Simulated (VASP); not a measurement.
# CdSnAs2 (P3m1) in VASP: a series of runs, part 3 of 3

VASP 6.6.1.

### Step 5. Single point, PBE (strain +2.5%)

Input file INCAR:

```
ALGO     = Normal         # electronic algorithm
EDIFF    = 1E-6           # SCF threshold, eV
ENCUT    = 520            # plane-wave cutoff, eV
GGA      = PE             # functional
ISIF     = 2              # what is computed and relaxed
ISMEAR   = -1             # smearing method
LASPH    = T              # aspherical terms in the spheres
LCHARG   = F              # write CHGCAR
LREAL    = F              # projectors in reciprocal space
LWAVE    = F              # write WAVECAR
NBANDS   = 26             # bands
NELM     = 100            # most SCF steps
PREC     = Accurate       # precision mode
SIGMA    = 0.02           # smearing width, eV
```

Input file KPOINTS:

```
k-points
0
Gamma
  12 12 4
```

Input file POSCAR:

```
CdSnAs2
1.0
    4.4383494143      0.0000000000      0.0000000000
   -2.2191747071      3.8437233436      0.0000000000
    0.0000000000      0.0000000000      7.2527491025
Cd Sn As
1 1 2
Direct
    0.3333333333      0.6666666667     -0.0298579078
    0.6666666667      0.3333333333      0.5246082361
    0.3333333333      0.6666666667      0.3713253523
    0.6666666667      0.3333333333      0.8839243193
```

Potentials or basis: VASP PAW PBE potentials, release 64 (Cd, Sn_d, As).

Launch:

```bash
cat potpaw_PBE.64/Cd/POTCAR potpaw_PBE.64/Sn_d/POTCAR potpaw_PBE.64/As/POTCAR > POTCAR
mpirun -np 1 vasp_std > vasp.out
```

OUTCAR:

```text
EDIFF = 1E-6
   ENCUT = 520
   GGA = PE
   ISIF = 2
   ISMEAR = -1
   LASPH = T
   LREAL = F
   NELM = 100
   PREC = Accurate

 ion  position               nearest neighbor table
   1  0.333  0.667  0.970-   4 2.64   4 2.64   4 2.64   3 2.91
   2  0.667  0.333  0.525-   4 2.61   3 2.79   3 2.79   3 2.79
   3  0.333  0.667  0.371-   2 2.79   2 2.79   2 2.79   1 2.91
   4  0.667  0.333  0.884-   2 2.61   1 2.64   1 2.64   1 2.64

  LATTYP: Found a hexagonal cell.
 ALAT       =     4.4383494143
 C/A-ratio  =     1.6341095361

  Lattice vectors:

 A1 = (   4.4383494143,   0.0000000000,   0.0000000000)
 A2 = (  -2.2191747071,   3.8437233436,   0.0000000000)
 A3 = (   0.0000000000,   0.0000000000,   7.2527491025)

Analysis of symmetry for initial positions (statically):
=====================================================================
 Subroutine PRICEL returns:
 Original cell was already a primitive cell.

 Routine SETGRP: Setting up the symmetry group for a
 hexagonal supercell.

 Subroutine GETGRP returns: Found  6 space group operations
 (whereof  6 operations were pure point group operations)
 out of a pool of 24 trial point group operations.

The static configuration has the point symmetry C_3v.

Analysis of symmetry for dynamics (positions and initial velocities):
=====================================================================
 Subroutine PRICEL returns:
 Original cell was already a primitive cell.

 Routine SETGRP: Setting up the symmetry group for a
 hexagonal supercell.

 Subroutine GETGRP returns: Found  6 space group operations
 (whereof  6 operations were pure point group operations)
 out of a pool of 24 trial point group operations.

The dynamic configuration has the point symmetry C_3v.

 Subroutine INISYM returns: Found  6 space group operations
 (whereof  6 operations are pure point group operations),
 and found     1 'primitive' translations

----------------------------------------------------------------------------------------

                                     Primitive cell

  volume of cell :     123.7304

  direct lattice vectors                    reciprocal lattice vectors
     4.438349414  0.000000000  0.000000000     0.225308985  0.130082203  0.000000000
    -2.219174707  3.843723344  0.000000000     0.000000000  0.260164406  0.000000000
     0.000000000  0.000000000  7.252749103     0.000000000  0.000000000  0.137878753

  length of vectors
     4.438349414  4.438349414  7.252749103     0.260164406  0.260164406  0.137878753

  position of ions in fractional coordinates (direct lattice)
     0.333333333  0.666666667  0.970142092
     0.666666667  0.333333333  0.524608236
     0.333333333  0.666666667  0.371325352
     0.666666667  0.333333333  0.883924319

  ion indices of the primitive-cell ions
   primitive index   ion index
                 1           1
                 2           2
                 3           3
                 4           4

----------------------------------------------------------------------------------------

 KPOINTS: k-points

Automatic generation of k-mesh.
 Grid dimensions read from file:
 generate k-points for:   12   12    4

 Generating k-lattice:

  Cartesian coordinates                     Fractional coordinates (reciprocal lattice)
     0.018775749  0.010840184  0.000000000     0.083333333  0.000000000  0.000000000
     0.000000000  0.021680367  0.000000000     0.000000000  0.083333333  0.000000000
     0.000000000  0.000000000  0.034469688     0.000000000  0.000000000  0.250000000

  Length of vectors
     0.021680367  0.021680367  0.034469688

  Shift w.r.t. Gamma in fractional coordinates (k-lattice)
     0.000000000  0.000000000  0.000000000

 Subroutine IBZKPT returns following result:
 ===========================================

 Found     69 irreducible k-points:

 Following reciprocal coordinates:
            Coordinates               Weight
  0.000000  0.000000  0.000000      1.000000
  0.083333  0.000000  0.000000      6.000000
  0.166667 -0.000000  0.000000      6.000000
  0.250000 -0.000000  0.000000      6.000000
  0.333333 -0.000000  0.000000      6.000000
  0.416667 -0.000000  0.000000      6.000000
[... 16 lines left out ...]
  0.166667 -0.000000  0.250000      6.000000
  0.000000  0.166667  0.250000      6.000000
 [... further k-points ...]
   k-points           NKPTS =     69   k-points in BZ     NKDIM =     69   number of bands    NBANDS=     26
   number of dos      NEDOS =    301   number of ions     NIONS =      4
   total plane-waves  NPLWV =  69984
   dimension x,y,z NGX =    36 NGY =   36 NGZ =   54
   dimension x,y,z NGXF=    72 NGYF=   72 NGZF=  108
   ions per type =               1   1   2
   NGX,Y,Z   is equivalent  to a cutoff of  13.48, 13.48, 12.38 a.u.
   NGXF,Y,Z  is equivalent  to a cutoff of  26.97, 26.97, 24.76 a.u.
 SYSTEM =  unknown system
   PREC   = accura    normal or accurate (medium, high low for compatibility)
   ISTART =      0    job   : 0-new  1-cont  2-samecut
   ICHARG =      2    charge: 1-file 2-atom 10-const
   ISPIN  =      1    spin polarized calculation?
   LNONCOLLINEAR =      F non collinear calculations
   LSORBIT =      F    spin-orbit coupling
   LASPH  =      T    aspherical Exc in radial PAW
   ENCUT  =  520.0 eV  38.22 Ry    6.18 a.u.   8.25  8.25 13.49*2*pi/ulx,y,z
   NELM   =    100;   NELMIN=  2; NELMDL= -5     # of ELM steps
   EDIFF  = 0.1E-05   stopping-criterion for ELM
   LREAL  =      F    real-space projection
[... 7 lines left out ...]
   TEBEG  =    0.0;   TEEND  =   0.0 temperature during run
   PSTRESS=    0.0 pullay stress
   NELECT =      36.0000    total number of electrons
   NUPDOWN=      -1.0000    fix difference up-down
   EMIN   =  10.00;   EMAX   =-10.00  energy-range for DOS
   EFERMI =   0.00;   METHOD = LEGACY
   ISMEAR =    -1;   SIGMA  =   0.02  broadening in eV -4-tet -1-fermi 0-gaus
   EFERMI_NEDOS =   21; number of points for ismear=-14 and -15
   IALGO  =     38    algorithm
   IMIX   =      4    mixing-type and parameters
     AMIX     =   0.40;   BMIX     =  1.00
     AMIX_MAG =   1.60;   BMIX_MAG =  1.00
  volume/ion in A,a.u.               =      30.93       208.74
  Fermi-wavevector in a.u.,A,eV,Ry     =   1.084801  2.049977 16.011256  1.176794
  Thomas-Fermi vector in A             =   2.220900
   LORBIT       =      0    0 simple, 1 ext, 2 COOP (PROOUT), +10 PAW based schemes
   GGA     = PE    functional components
   LHFCALC =     F    Hartree Fock is set to
   AEXX    =    0.0000 exact exchange contribution
   IVDW    =     0    specifies the selected vdW correction
   LEPSILON=     F    determine dielectric tensor
   LRPA    =     F    only Hartree local field effects (RPA)
 non-spin polarized calculation
  energy-cutoff  :      520.00
  volume of cell :      123.73
 maximum number of plane-waves:      3357
 NGX is ok and might be reduce to    36
   NGX = 17   NGY = 17   NGZ = 27

 number of electron      36.0000001 magnetization

 Free energy of the ion-electron system (eV)
  ---------------------------------------------------
  ext. energy  EPLUGINS =         0.00000000
  ---------------------------------------------------
  free energy    TOTEN  =       -14.16802212 eV

  energy without entropy =      -14.16689503  energy(sigma->0) =      -14.16745858

 E-fermi :   2.7838     XC(G=0):  -8.6245

 val. band max:        2.7825597693   @ k =   0.0833   0.0000   0.2500
 cond. band min:       2.7847561673   @ k =   0.0000   0.0833   0.2500
 fundamental gap:      0.0021963980
 Fermi energy:         2.7838496085

 k-point     1 :       0.0000    0.0000    0.0000
  band No.  band energies     occupation
      1     -19.1205      2.00000
      2     -19.1205      2.00000
      3     -19.0989      2.00000
      4     -19.0691      2.00000
      5     -19.0691      2.00000
      6      -9.0994      2.00000
[... 18 lines left out ...]
     25       8.5346      0.00000
     26       9.1306      0.00000
[... 644 lines left out ...]
      4     -19.0704      2.00000
      5     -19.0694      2.00000
      6      -8.8677      2.00000
[... 18 lines left out ...]
     25       8.7496      0.00000
     26       8.9551      0.00000

 [... further k-points ...]

------------------------ aborting loop because EDIFF is reached ----------------------------------------

  FORCE on cell =-STRESS in cart. coord.  units (eV):
  Direction    XX          YY          ZZ          XY          YZ          ZX
  --------------------------------------------------------------------------------------
  -------------------------------------------------------------------------------------
  Total       -1.1183109     -1.1183109     -0.7410794     -0.0000000      0.0000000      0.0000000
  in kB      -14.4809443    -14.4809443     -9.5961954     -0.0000000      0.0000000      0.0000000
  external PRESSURE =     -12.8526947 kB  Pullay stress =       0.0000000 kB

 VOLUME and BASIS-vectors are now :
 -----------------------------------------------------------------------------
  energy-cutoff  :      520.00
  volume of cell :      123.73
      direct lattice vectors                 reciprocal lattice vectors
     4.438349414  0.000000000  0.000000000     0.225308985  0.130082203  0.000000000
    -2.219174707  3.843723344  0.000000000     0.000000000  0.260164406  0.000000000
     0.000000000  0.000000000  7.252749103     0.000000000  0.000000000  0.137878753

 POSITION                                       TOTAL-FORCE (eV/Angst)
 -----------------------------------------------------------------------------------
     -0.00000      2.56248      7.03620        -0.000000      0.000000      0.044609
      2.21917      1.28124      3.80485        -0.000000      0.000000     -0.103852
     -0.00000      2.56248      2.69313        -0.000000      0.000000     -0.117982
      2.21917      1.28124      6.41088         0.000000     -0.000000      0.177225
 -----------------------------------------------------------------------------------
    total drift:                               -0.000000      0.000000      0.000140

  FREE ENERGIE OF THE ION-ELECTRON SYSTEM (eV)
  ---------------------------------------------------
  free  energy   TOTEN  =       -14.1680221247 eV

  energy  without entropy=      -14.1668950296  energy(sigma->0) =      -14.16745858
```

It took 2 min on 1 thread of Intel Xeon 6975P-C (Granite Rapids), shared host; peak memory 0.41 GiB.

What came out:

* Free energy: -14.1680 eV
* Pressure: -1.3 GPa
* Largest force: 0.177 eV/Å
* Band gap on the k mesh: zero (bands 18 and 19 overlap by 0.21 eV)

Forces on the atoms (eV/Å):
```
Cd   0.000  0.000  0.045
Sn   0.000  0.000 -0.104
As   0.000  0.000 -0.118
As   0.000  0.000  0.177
```

Levels at points of the mesh, in eV from the Fermi level:
```csv
k point,band 14,band 15,band 16,band 17,band 18,band 19,band 20,band 21,band 22,band 23
"(0.00, 0.00, 0.00)",-1.64,-1.64,-1.60,-0.47,0.19,0.19,0.90,2.47,2.47,3.65
"(0.50, 0.00, 0.00)",-3.95,-3.52,-2.71,-2.09,-0.82,0.42,2.42,3.09,3.61,4.80
"(0.00, 0.00, 0.50)",-3.01,-1.55,-1.55,-0.35,-0.02,-0.02,1.86,2.62,2.62,3.88
"(0.50, 0.00, 0.50)",-4.46,-2.57,-2.51,-1.55,-1.12,0.36,1.18,3.04,3.30,4.30
```

Caveat: the cell differs from its parent crystal (strain +2.5%); semilocal functionals underestimate gaps, and a narrow one can read as zero; spin-orbit coupling is left out, which moves the levels of the heavy elements.

### Step 6. Overview

| level | cell | gap on the mesh (eV) | pressure (GPa) | largest force (eV/Å) |
| --- | --- | --- | --- | --- |
| PBE | a = 4.330, b = 4.330, c = 7.076 Å, angles 90.0, 90.0, 120.0°, 4 atoms, atomic positions A | none | 2.0 | 0.19 |
| r2SCAN | a = 4.438, b = 4.438, c = 7.253 Å, angles 90.0, 90.0, 120.0°, 4 atoms, atomic positions B | none | -3.1 | 0.04 |
| r2SCAN | a = 4.200, b = 4.200, c = 7.204 Å, angles 90.0, 90.0, 120.0°, 4 atoms, atomic positions C | none | 2.5 | 0.11 |
| PBE | a = 4.438, b = 4.438, c = 7.253 Å, angles 90.0, 90.0, 120.0°, 4 atoms, atomic positions B | none | -1.3 | 0.18 |

Alike in all rows: task single point; potentials or basis VASP PAW PBE potentials, release 64 (Cd, Sn_d, As); no spin polarisation; k mesh 12 × 12 × 4; cutoff (eV) 520; smearing fermi-dirac 0.02 eV.

Caveats: semilocal functionals underestimate gaps, and a narrow one can read as zero; spin-orbit coupling is left out, which moves the levels of the heavy elements; the PAW data sets were made with another functional, which shifts forces and pressure a little (at least some runs); the cell stands under tension (at least some runs).

Total energies depend on the potentials used, so only differences within one code and one set of settings carry meaning.

The gap in the log of VASP goes by the Fermi energy; the results here count the filled bands.